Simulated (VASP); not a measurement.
# LiRh in VASP: a series of runs

Runs on LiRh. Level: PBEsol. Tasks: single point, relaxation of cell and atoms.

Program: VASP 6.6.1. These are calculated values, not measurements. Logs are shortened: lines on timing, memory, paths and dates and some standing lists are left out, and cuts for length are marked.

### Step 1. The cell of the first run

Symmetry: Fd-3m, No. 227, cubic system. The conventional cell has a = 7.446 Å, b = 7.446 Å, c = 7.446 Å, α = 90.00°, β = 90.00°, γ = 90.00°. Within 3.5 Å of Rh (site symmetry -3m) lie 6 Rh at 2.63 Å and 6 Li at 2.63 Å. Within 3.5 Å of Li (site symmetry -3m) lie 6 Rh at 2.63 Å and 6 Li at 2.63 Å.

### Step 2. Single point, PBEsol

Input file INCAR:

```
SYSTEM = LiRh
PREC     = Accurate       ! precision mode
ENCUT    = 750            ! plane-wave cutoff, eV
EDIFF    = 1E-6           ! SCF threshold, eV
ISMEAR   = -1             ! smearing method
SIGMA    = 0.05           ! smearing width, eV
LREAL    = .False.        ! projectors in reciprocal space
LASPH    = .True.         ! aspherical terms in the spheres
NELM     = 120            ! most SCF steps
ALGO     = Normal         ! electronic algorithm
ISIF     = 2              ! what is computed and relaxed
LWAVE    = .False.        ! write WAVECAR
LCHARG   = .False.        ! write CHGCAR
GGA      = PS             ! functional
NBANDS   = 46             ! bands
GGA_COMPAT= .False.
```

Input file KPOINTS:

```
Automatic mesh
0
Gamma
  5 5 5
  0 0 0
```

Input file POSCAR:

```
LiRh
1.0
    0.0000000000      3.7228494982      3.7228494982
    3.7228494982      0.0000000000      3.7228494982
    3.7228494982      3.7228494982      0.0000000000
Rh Li
4 4
Direct
    0.0000000000      0.0000000000      0.0000000000
    0.5000000000      0.0000000000      0.0000000000
    0.5000000000      0.0000000000      0.5000000000
    0.5000000000      0.5000000000      0.0000000000
    0.0000000000      0.0000000000      0.5000000000
    0.0000000000      0.5000000000      0.0000000000
    0.0000000000      0.5000000000      0.5000000000
    0.5000000000      0.5000000000      0.5000000000
```

Potentials or basis: VASP PAW PBE potentials, release 64 (Rh_pv, Li_sv).

Started as:

```
$ cat potpaw_PBE.64/Rh_pv/POTCAR potpaw_PBE.64/Li_sv/POTCAR > POTCAR
$ mpirun -np 1 vasp_std > vasp.out
```

OUTCAR:

```text
SYSTEM = LiRh
   PREC = Accurate
   ENCUT = 750
   EDIFF = 1E-6
   ISMEAR = -1
   LREAL = .False.
   LASPH = .True.
   NELM = 120
   ISIF = 2
   GGA = PS

 ion  position               nearest neighbor table
   1  0.000  0.000  0.000-   2 2.63   5 2.63   6 2.63   3 2.63   5 2.63   7 2.63   4 2.63   6 2.63
                             7 2.63   2 2.63   3 2.63   4 2.63
   2  0.500  0.000  0.000-   1 2.63   3 2.63   4 2.63   3 2.63   5 2.63   8 2.63   4 2.63   6 2.63
                             8 2.63   1 2.63   5 2.63   6 2.63
   3  0.500  0.000  0.500-   2 2.63   5 2.63   8 2.63   1 2.63   2 2.63   4 2.63   4 2.63   7 2.63
                             8 2.63   1 2.63   5 2.63   7 2.63
   4  0.500  0.500  0.000-   2 2.63   6 2.63   8 2.63   3 2.63   7 2.63   8 2.63   1 2.63   2 2.63
                             3 2.63   1 2.63   6 2.63   7 2.63
   5  0.000  0.000  0.500-   1 2.63   3 2.63   1 2.63   2 2.63   2 2.63   3 2.63
   6  0.000  0.500  0.000-   1 2.63   4 2.63   1 2.63   2 2.63   2 2.63   4 2.63
   7  0.000  0.500  0.500-   1 2.63   4 2.63   1 2.63   3 2.63   3 2.63   4 2.63
   8  0.500  0.500  0.500-   3 2.63   4 2.63   2 2.63   4 2.63   2 2.63   3 2.63

  LATTYP: Found a face centered cubic cell.
 ALAT       =     7.4456989964

  Lattice vectors:

 A1 = (   0.0000000000,   3.7228494982,   3.7228494982)
 A2 = (   3.7228494982,   0.0000000000,   3.7228494982)
 A3 = (   3.7228494982,   3.7228494982,   0.0000000000)

Analysis of symmetry for initial positions (statically):
=====================================================================
 Subroutine PRICEL returns:
 Original cell was already a primitive cell.

 Routine SETGRP: Setting up the symmetry group for a
 face centered cubic supercell.

 Subroutine GETGRP returns: Found 48 space group operations
 (whereof 12 operations were pure point group operations)
 out of a pool of 48 trial point group operations.

The static configuration has the point symmetry D_3d.
 The point group associated with its full space group is O_h .

Analysis of symmetry for dynamics (positions and initial velocities):
=====================================================================
 Subroutine PRICEL returns:
 Original cell was already a primitive cell.

 Routine SETGRP: Setting up the symmetry group for a
 face centered cubic supercell.

 Subroutine GETGRP returns: Found 48 space group operations
 (whereof 12 operations were pure point group operations)
 out of a pool of 48 trial point group operations.

The dynamic configuration has the point symmetry D_3d.
 The point group associated with its full space group is O_h .

 Subroutine INISYM returns: Found 48 space group operations
 (whereof 12 operations are pure point group operations),
 and found     1 'primitive' translations

----------------------------------------------------------------------------------------

                                     Primitive cell

  volume of cell :     103.1945

  direct lattice vectors                    reciprocal lattice vectors
     0.000000000  3.722849498  3.722849498    -0.134305725  0.134305725  0.134305725
     3.722849498  0.000000000  3.722849498     0.134305725 -0.134305725  0.134305725
     3.722849498  3.722849498  0.000000000     0.134305725  0.134305725 -0.134305725

  length of vectors
     5.264904251  5.264904251  5.264904251     0.232624339  0.232624339  0.232624339

  position of ions in fractional coordinates (direct lattice)
     0.000000000  0.000000000  0.000000000
     0.500000000  0.000000000  0.000000000
     0.500000000  0.000000000  0.500000000
     0.500000000  0.500000000  0.000000000
     0.000000000  0.000000000  0.500000000
     0.000000000  0.500000000  0.000000000
     0.000000000  0.500000000  0.500000000
     0.500000000  0.500000000  0.500000000

  ion indices of the primitive-cell ions
   primitive index   ion index
                 1           1
                 2           2
                 3           3
                 4           4
                 5           5
                 6           6
                 7           7
                 8           8

----------------------------------------------------------------------------------------

 KPOINTS: Automatic mesh

Automatic generation of k-mesh.
 Grid dimensions read from file:
 generate k-points for:    5    5    5

 Generating k-lattice:

  Cartesian coordinates                     Fractional coordinates (reciprocal lattice)
    -0.026861145  0.026861145  0.026861145     0.200000000  0.000000000  0.000000000
     0.026861145 -0.026861145  0.026861145     0.000000000  0.200000000  0.000000000
     0.026861145  0.026861145 -0.026861145     0.000000000  0.000000000  0.200000000

  Length of vectors
     0.046524868  0.046524868  0.046524868

  Shift w.r.t. Gamma in fractional coordinates (k-lattice)
     0.000000000  0.000000000  0.000000000

 Subroutine IBZKPT returns following result:
 ===========================================

 Found     10 irreducible k-points:

 Following reciprocal coordinates:
            Coordinates               Weight
  0.000000  0.000000  0.000000      1.000000
  0.200000  0.000000  0.000000      8.000000
  0.400000  0.000000  0.000000      8.000000
  0.200000  0.200000  0.000000      6.000000
  0.400000  0.200000  0.000000     24.000000
 -0.400000  0.200000  0.000000     24.000000
 -0.200000  0.200000  0.000000     12.000000
  0.400000  0.400000  0.000000      6.000000
 -0.400000  0.400000  0.000000     12.000000
 -0.400000  0.400000  0.200000     24.000000
   k-points           NKPTS =     10   k-points in BZ     NKDIM =     10   number of bands    NBANDS=     46
   number of dos      NEDOS =    301   number of ions     NIONS =      8
   total plane-waves  NPLWV = 110592
   dimension x,y,z NGX =    48 NGY =   48 NGZ =   48
   dimension x,y,z NGXF=    96 NGYF=   96 NGZF=   96
   ions per type =               4   4
   NGX,Y,Z   is equivalent  to a cutoff of  15.16, 15.16, 15.16 a.u.
   NGXF,Y,Z  is equivalent  to a cutoff of  30.31, 30.31, 30.31 a.u.
 SYSTEM =  LiRh
   PREC   = accura    normal or accurate (medium, high low for compatibility)
   ISTART =      0    job   : 0-new  1-cont  2-samecut
   ICHARG =      2    charge: 1-file 2-atom 10-const
   ISPIN  =      1    spin polarized calculation?
   LNONCOLLINEAR =      F non collinear calculations
   LSORBIT =      F    spin-orbit coupling
   LASPH  =      T    aspherical Exc in radial PAW
   ENCUT  =  750.0 eV  55.12 Ry    7.42 a.u.  11.76 11.76 11.76*2*pi/ulx,y,z
   NELM   =    120;   NELMIN=  2; NELMDL= -5     # of ELM steps
   EDIFF  = 0.1E-05   stopping-criterion for ELM
   LREAL  =      F    real-space projection
   EDIFFG = 0.1E-04   stopping-criterion for IOM
   NSW    =      0    number of steps for IOM
   IBRION =     -1    ionic relax: 0-MD 1-quasi-New 2-CG
   NFREE  =      0    steps in history (QN), initial steepest desc. (CG)
   ISIF   =      2    stress and relaxation
   ISYM   =      2    0-nonsym 1-usesym 2-fastsym
   POTIM  = 0.5000    time-step for ionic-motion
   TEBEG  =    0.0;   TEEND  =   0.0 temperature during run
   PSTRESS=    0.0 pullay stress
   NELECT =      72.0000    total number of electrons
   NUPDOWN=      -1.0000    fix difference up-down
   EMIN   =  10.00;   EMAX   =-10.00  energy-range for DOS
   EFERMI =   0.00;   METHOD = LEGACY
   ISMEAR =    -1;   SIGMA  =   0.05  broadening in eV -4-tet -1-fermi 0-gaus
   EFERMI_NEDOS =   21; number of points for ismear=-14 and -15
   IALGO  =     38    algorithm
   IMIX   =      4    mixing-type and parameters
     AMIX     =   0.40;   BMIX     =  1.00
     AMIX_MAG =   1.60;   BMIX_MAG =  1.00
  volume/ion in A,a.u.               =      12.90        87.05
  Fermi-wavevector in a.u.,A,eV,Ry     =   1.452001  2.743884 28.685248  2.108306
  Thomas-Fermi vector in A             =   2.569433
   LORBIT       =      0    0 simple, 1 ext, 2 COOP (PROOUT), +10 PAW based schemes
   GGA     = PS    functional components
   LHFCALC =     F    Hartree Fock is set to
   AEXX    =    0.0000 exact exchange contribution
   IVDW    =     0    specifies the selected vdW correction
   LEPSILON=     F    determine dielectric tensor
   LRPA    =     F    only Hartree local field effects (RPA)
 non-spin polarized calculation
  energy-cutoff  :      750.00
  volume of cell :      103.19
 maximum number of plane-waves:      4909
   NGX = 23   NGY = 23   NGZ = 23

 number of electron      71.9999986 magnetization

 Free energy of the ion-electron system (eV)
  ---------------------------------------------------
  ext. energy  EPLUGINS =         0.00000000
  ---------------------------------------------------
  free energy    TOTEN  =       -41.40787192 eV

  energy without entropy =      -41.34361713  energy(sigma->0) =      -41.37574453

 E-fermi :   6.7082     XC(G=0): -11.5076

 val. band max:        6.6999191343   @ k =   0.4000   0.4000   0.0000
 cond. band min:       6.7472813409   @ k =  -0.4000   0.4000   0.2000
 fundamental gap:      0.0473622066
 Fermi energy:         6.7082447325

 k-point     1 :       0.0000    0.0000    0.0000
  band No.  band energies     occupation
      1     -39.7884      2.00000
      2     -39.2778      2.00000
      3     -39.2778      2.00000
      4     -39.2778      2.00000
      5     -39.0453      2.00000
      6     -39.0453      2.00000
[... 38 lines left out ...]
     45      13.4401      0.00000
     46      15.0658      0.00000

 k-point     2 :       0.2000    0.0000    0.0000
  band No.  band energies     occupation
      1     -39.7439      2.00000
      2     -39.2808      2.00000
      3     -39.2608      2.00000
      4     -39.2608      2.00000
      5     -39.0351      2.00000
      6     -39.0351      2.00000
[... 38 lines left out ...]
     45      13.7192      0.00000
     46      15.1442      0.00000

 k-point     3 :       0.4000    0.0000    0.0000
  band No.  band energies     occupation
      1     -39.6577      2.00000
      2     -39.2877      2.00000
      3     -39.2326      2.00000
      4     -39.2326      2.00000
      5     -38.9995      2.00000
      6     -38.9968      2.00000
[... 38 lines left out ...]
     45      13.3559      0.00000
     46      15.5241      0.00000

 k-point     4 :       0.2000    0.2000    0.0000
  band No.  band energies     occupation
      1     -39.7267      2.00000
      2     -39.3036      2.00000
      3     -39.2443      2.00000
      4     -39.2443      2.00000
      5     -39.0456      2.00000
      6     -39.0202      2.00000
[... 38 lines left out ...]
     45      14.1678      0.00000
     46      15.4469      0.00000

 k-point     5 :       0.4000    0.2000    0.0000
  band No.  band energies     occupation
      1     -39.6428      2.00000
      2     -39.3351      2.00000
      3     -39.2119      2.00000
      4     -39.2077      2.00000
      5     -39.0301      2.00000
      6     -38.9853      2.00000
[... 38 lines left out ...]
     45      13.6986      0.00000
     46      15.7619      0.00000

 k-point     6 :      -0.4000    0.2000    0.0000
  band No.  band energies     occupation
      1     -39.6009      2.00000
      2     -39.3485      2.00000
      3     -39.2084      2.00000
      4     -39.1939      2.00000
      5     -39.0289      2.00000
      6     -39.0005      2.00000
[... 38 lines left out ...]
     45      13.0522      0.00000
     46      15.0498      0.00000

 k-point     7 :      -0.2000    0.2000    0.0000
  band No.  band energies     occupation
      1     -39.6793      2.00000
      2     -39.3067      2.00000
      3     -39.2399      2.00000
      4     -39.2223      2.00000
      5     -39.0324      2.00000
      6     -39.0004      2.00000
[... 38 lines left out ...]
     45      13.3500      0.00000
     46      14.9558      0.00000

 k-point     8 :       0.4000    0.4000    0.0000
  band No.  band energies     occupation
      1     -39.5702      2.00000
      2     -39.4009      2.00000
      3     -39.1697      2.00000
      4     -39.1697      2.00000
      5     -39.0366      2.00000
      6     -38.9913      2.00000
[... 38 lines left out ...]
     45      14.7031      0.00000
     46      15.8155      0.00000

 k-point     9 :      -0.4000    0.4000    0.0000
  band No.  band energies     occupation
      1     -39.5100      2.00000
      2     -39.4460      2.00000
      3     -39.1663      2.00000
      4     -39.1617      2.00000
      5     -39.0362      2.00000
      6     -38.9994      2.00000
[... 38 lines left out ...]
     45      13.8945      0.00000
     46      14.6820      0.00000

 k-point    10 :      -0.4000    0.4000    0.2000
  band No.  band energies     occupation
      1     -39.5541      2.00000
      2     -39.4028      2.00000
      3     -39.1817      2.00000
      4     -39.1762      2.00000
      5     -39.0271      2.00000
      6     -39.0173      2.00000
[... 38 lines left out ...]
     45      13.8717      0.00000
     46      14.9707      0.00000

------------------------ aborting loop because EDIFF is reached ----------------------------------------

  FORCE on cell =-STRESS in cart. coord.  units (eV):
  Direction    XX          YY          ZZ          XY          YZ          ZX
  --------------------------------------------------------------------------------------
  -------------------------------------------------------------------------------------
  Total       -0.0093139     -0.0093139     -0.0093139      0.0000000      0.0000000      0.0000000
  in kB       -0.1446058     -0.1446058     -0.1446058      0.0000000      0.0000000      0.0000000
  external PRESSURE =      -0.1446058 kB  Pullay stress =       0.0000000 kB

 VOLUME and BASIS-vectors are now :
 -----------------------------------------------------------------------------
  energy-cutoff  :      750.00
  volume of cell :      103.19
      direct lattice vectors                 reciprocal lattice vectors
     0.000000000  3.722849498  3.722849498    -0.134305725  0.134305725  0.134305725
     3.722849498  0.000000000  3.722849498     0.134305725 -0.134305725  0.134305725
     3.722849498  3.722849498  0.000000000     0.134305725  0.134305725 -0.134305725

 POSITION                                       TOTAL-FORCE (eV/Angst)
 -----------------------------------------------------------------------------------
      0.00000      0.00000      0.00000        -0.000000      0.000000      0.000000
      0.00000      1.86142      1.86142        -0.000000      0.000000     -0.000000
      1.86142      3.72285      1.86142         0.000000     -0.000000     -0.000000
      1.86142      1.86142      3.72285         0.000000     -0.000000      0.000000
      1.86142      1.86142      0.00000         0.000000     -0.000000      0.000000
      1.86142      0.00000      1.86142         0.000000     -0.000000      0.000000
      3.72285      1.86142      1.86142         0.000000      0.000000      0.000000
      3.72285      3.72285      3.72285         0.000000      0.000000      0.000000
 -----------------------------------------------------------------------------------
    total drift:                                0.000000      0.000000     -0.000000

  FREE ENERGIE OF THE ION-ELECTRON SYSTEM (eV)
  ---------------------------------------------------
  free  energy   TOTEN  =       -41.4078719238 eV

  energy  without entropy=      -41.3436171348  energy(sigma->0) =      -41.37574453
```

Run time: 71 s. Hardware: 1 thread of Intel Xeon 6975P-C (Granite Rapids), shared host; peak memory 0.34 GiB.

Results:

* Free energy: -41.4079 eV
* Pressure: 0.0 GPa
* Band gap on the k mesh: zero (bands 36 and 37 overlap by 0.99 eV)

Caveat: the PAW data sets were made with another functional, which shifts forces and pressure a little.

### Step 3. Single point, PBEsol

Input file INCAR:

```
SYSTEM = LiRh
PREC = Accurate ; ENCUT = 750
EDIFF = 1E-6 ; ISMEAR = -1
SIGMA = 0.05 ; LREAL = .FALSE.
LASPH = .TRUE. ; NELM = 120
ALGO = Normal ; ISIF = 2
LWAVE = .FALSE. ; LCHARG = .TRUE.
GGA = PS ; LELF = .TRUE.
LVHAR = .TRUE. ; NBANDS = 46
GGA_COMPAT = .FALSE.
```

Input file KPOINTS:

```
Automatic mesh
0
G
  5 5 5
  0 0 0
```

Input file POSCAR:

```
LiRh
1.0
    0.0000000000      3.7223559450      3.7223559450
    2.6320672695     -0.7718980231      4.4942539681
    2.6320672695      4.4942539681     -0.7718980231
Li Rh
4 4
Direct
    0.0000000000      0.0000000000      0.0000000000
    0.0000000000      0.0000000000      0.5000000000
    0.5000000000      0.0000000000      0.0000000000
    0.5000000000      0.5000000000      0.0000000000
    0.0000000000      0.5000000000      0.0000000000
    0.0000000000      0.5000000000      0.5000000000
    0.5000000000      0.0000000000      0.5000000000
    0.5000000000      0.5000000000      0.5000000000
```

Potentials or basis: VASP PAW PBE potentials, release 64 (Li_sv, Rh_pv).

Started as:

```
$ cat potpaw_PBE.64/Li_sv/POTCAR potpaw_PBE.64/Rh_pv/POTCAR > POTCAR
$ mpirun -np 1 vasp_std > vasp.out
```

OUTCAR:

```text
SYSTEM = LiRh
   PREC = Accurate
   ENCUT = 750
   EDIFF = 1E-6
   ISMEAR = -1
   LREAL = .FALSE.
   LASPH = .TRUE.
   NELM = 120
   ISIF = 2
   GGA = PS

 ion  position               nearest neighbor table
   1  0.000  0.000  0.000-   8 2.63   8 2.63   5 2.63   5 2.63   7 2.63   7 2.63
   2  0.000  0.000  0.500-   7 2.63   7 2.63   6 2.63   8 2.63   6 2.63   8 2.63
   3  0.500  0.000  0.000-   6 2.63   6 2.63   5 2.63   7 2.63   5 2.63   7 2.63
   4  0.500  0.500  0.000-   5 2.63   5 2.63   6 2.63   8 2.63   8 2.63   6 2.63
   5  0.000  0.500  0.000-   7 2.63   7 2.63   4 2.63   4 2.63   8 2.63   1 2.63   3 2.63   1 2.63
[... 1398 lines left out ...]
  in kB       -0.1436617     -0.2193815     -0.2193815      0.0000000      0.0558025      0.0000000
  external PRESSURE =      -0.1941416 kB  Pullay stress =       0.0000000 kB

 VOLUME and BASIS-vectors are now :
 -----------------------------------------------------------------------------
  energy-cutoff  :      750.00
  volume of cell :      103.19
      direct lattice vectors                 reciprocal lattice vectors
     0.000000000  3.722355945  3.722355945    -0.189964750  0.134323533  0.134323533
     2.632067269 -0.771898023  4.494253968     0.189964750 -0.094945987  0.094945987
     2.632067269  4.494253968 -0.771898023     0.189964750  0.094945987 -0.094945987

 POSITION                                       TOTAL-FORCE (eV/Angst)
 -----------------------------------------------------------------------------------
      0.00000      0.00000      0.00000        -0.000000     -0.000000     -0.000000
      1.31603      2.24713     -0.38595        -0.000000     -0.000000     -0.000000
      0.00000      1.86118      1.86118        -0.000000     -0.000000     -0.000000
      1.31603      1.47523      4.10830        -0.000000     -0.000000     -0.000000
      1.31603     -0.38595      2.24713         0.000000      0.000000      0.000000
      2.63207      1.86118      1.86118        -0.000000     -0.000000      0.000000
      1.31603      4.10830      1.47523        -0.000000      0.000000     -0.000000
      2.63207      3.72236      3.72236        -0.000000     -0.000000      0.000000
 -----------------------------------------------------------------------------------
    total drift:                               -0.000000     -0.000000      0.000000

  FREE ENERGIE OF THE ION-ELECTRON SYSTEM (eV)
  ---------------------------------------------------
  free  energy   TOTEN  =       -41.4078711808 eV

  energy  without entropy=      -41.3436166831  energy(sigma->0) =      -41.37574393
```

It took 3 min on 1 thread of Intel Xeon 6975P-C (Granite Rapids), shared host; peak memory 0.41 GiB.

Results:

| Item | Value |
| --- | --- |
| Free energy | -41.4079 eV |
| Pressure | 0.0 GPa |
| Band gap on the k mesh | zero (bands 36 and 37 overlap by 0.99 eV) |

Caveat: the PAW data sets were made with another functional, which shifts forces and pressure a little.

(Part 1 of 2 ends here.)
